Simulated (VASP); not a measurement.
## IrO2 (relaxed from the layer:2H-MoS2 structure): computed properties

Method: PBEsol GGA, VASP's PBE PAW potentials (set 64) (plane waves; VASP).

```json
{
 "space_group": "P-6m2 (187)",
 "cell": "a = 2.9588 Å, b = 2.9588 Å, c = 14.8967 Å, α = 90.00°, β = 90.00°, γ = 120.00°",
 "band gap (over mesh and band path)": "none (metal, semimetal or under 0.01 eV)"
}
```

```
IrO2
1.0
    2.95881     0.00000     0.00000
   -1.47941     2.56240     0.00000
    0.00000     0.00000    14.89671
Ir O
1 2
Direct
  0.66667   0.33333   0.50000
  0.33333   0.66667   0.42061
  0.33333   0.66667   0.57939
```

The cell holds vacuum, so volume and density refer to the whole cell. The cell holds a wide vacuum, so values per volume refer to the whole cell. Unless said otherwise, spin-orbit coupling is left out, though it shifts the bands of the heavy elements here.

The cell is a hypothetical single layer with vacuum, built from a generated structure; bulk IrO2 has the rutile structure. No magnetic moments were set, so a magnetic state, which could change the bands and the gap, isn't ruled out.
